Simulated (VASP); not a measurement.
Method: PBE GGA, VASP's PBE PAW potentials (set 64) (plane waves; VASP).

VASP ran on this input.

File KPOINTS:
```
Automatic
0
gamma
 7 7 7
```

INCAR:
```
SYSTEM = InP
PREC = Accurate; ENCUT = 400; LREAL = .FALSE.
LASPH = .TRUE.
EDIFF = 1E-6; NELM = 100; ALGO = Normal
LMAXMIX = 4
ISMEAR = 0; SIGMA = 0.05
GGA = PE
ISIF = 2
LWAVE = .FALSE.; LCHARG = .FALSE.
```

**POSCAR**
```
InP
1
    0.0000000000     2.9246980000     2.9939660000
    2.8604490000     0.0000000000     2.9939660000
    2.8604490000     2.9246980000     0.0000000000
In P
1 1
Direct
  0.0000000000   0.0000000000   0.0000000000
  0.2354160000   0.2645840000   0.2645840000
```

POTCAR, in this order: In_d P (PBE.64 set). Program: vasp_std.

Unless said otherwise, spin-orbit coupling is left out, though it shifts the bands of the heavy elements here.

Q: What does the run give for the energy per atom (σ→0), pressure, band gap (on the k-mesh)?

A: 
The energy per atom (σ→0) is -4.169 eV/atom and the band gap (on the k-mesh) comes out as 0.62 eV. The pressure comes out as 3.73 GPa.

OSZICAR:
```
...
DAV:   7    -0.833722769004E+01    0.28931E-01   -0.21519E-01  3505   0.408E+00    0.126E+00
DAV:   8    -0.833730425954E+01   -0.76570E-04   -0.18425E-02  3341   0.201E+00    0.404E-01
DAV:   9    -0.833801340538E+01   -0.70915E-03   -0.24421E-03  3306   0.770E-01    0.203E-01
DAV:  10    -0.833804923244E+01   -0.35827E-04   -0.22580E-04  3369   0.131E-01    0.141E-01
DAV:  11    -0.833809724406E+01   -0.48012E-04   -0.37371E-05  2960   0.483E-02    0.509E-02
DAV:  12    -0.833811189912E+01   -0.14655E-04   -0.46855E-05  3019   0.123E-01    0.231E-02
DAV:  13    -0.833811204652E+01   -0.14740E-06   -0.22361E-06  3047   0.157E-02
   1 F= -.83381120E+01 E0= -.83381120E+01  d E =-.280164E-11
```

The compound is InP in a distorted zinc blende structure: the cubic cell is strained to an orthorhombic one, and atoms are displaced from their ideal sites. The cell was not relaxed at this level.
